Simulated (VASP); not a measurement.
BeS:

```xyz
8
Lattice="-1.7047 2.9173 0.0707 0.0386 0.1568 5.8706 5.2389 2.9894 0.1175" Properties=species:S:1:pos:R:3 pbc="T T T"
Be   -0.1224    1.9756    0.0515
Be    3.4722    1.9720    0.1676
Be    1.8245    1.1319    3.0552
Be    3.4762    3.8803    3.0452
S     0.1650    1.9546    2.2397
S     3.4622    2.1162    2.3951
S     1.8428    1.1626    5.1233
S     3.5618    4.1521    5.2456
```

The cell was built by a generator and needn't be a form met in nature.

The cell isn't the ideal one: cell x2, atoms moved at random (sigma 0.1 Å) and cell strained at random (1.5 %), then relaxed without symmetry.

```yaml
Program: VASP 6.6.1
Task: relaxation of cell and atoms
Functional: PBE
Potentials_or_basis: VASP PAW PBE potentials, release 64 (Be, S)
Cutoff: 600 eV
k_mesh: 4 × 4 × 2
Occupations: gaussian, width 0.1 eV
Spin: no spin polarisation
```

At the start: pressure -0.5 GPa; volume 14.94 Å³/atom.

Task: Where does the relaxation end?

Result: Over 14 steps the energy falls by 112.5 meV/atom and the volume is 14.53 Å³/atom (-2.7 %); space group P6_3mc (No. 186, to 0.05 Å).

The path:
```csv
step,energy change (eV),largest force (eV/Å),pressure (GPa),volume (Å³)
1,0.0000,3.0040,-0.54,119.55
2,-0.7300,0.7113,-1.55,118.61
3,-0.7529,0.7356,-1.24,118.32
4,-0.8633,0.5192,0.21,116.11
5,-0.8676,0.4702,0.62,115.60
6,-0.8929,0.1644,-0.14,116.45
7,-0.8942,0.1569,-0.33,116.69
8,-0.8972,0.0640,0.05,116.21
9,-0.8974,0.0845,0.16,116.07
10,-0.8986,0.0709,0.03,116.23
11,-0.8991,0.0577,-0.13,116.44
12,-0.9000,0.0322,-0.02,116.29
13,-0.9001,0.0374,0.04,116.22
14,-0.9004,0.0193,0.01,116.27
```

Final structure:
```
Be S
1.0
    -1.72658    2.98947   -0.00180
    -0.00017    0.00281    5.66345
     5.15021    2.97287   -0.00193
Be S
4 4
Direct
  0.50073 0.00406 0.16660
  0.00158 0.00348 0.66634
  0.99905 0.50362 0.33365
  0.49851 0.50399 0.83329
  0.49928 0.37848 0.16735
  0.99872 0.37800 0.66748
  0.00072 0.87813 0.33259
  0.50141 0.87826 0.83271
```

Caveat: the k mesh is coarse (spacing up to 0.52 Å⁻¹), so the values aren't converged.

Timing: the PBE cell relaxation behind this (8 atoms in its input) needed 5.2 min on one MPI rank of Intel Xeon Platinum 8488C (Sapphire Rapids). Launch command: `mpirun -np 1 vasp_std > vasp.out`. The host was shared with other jobs.
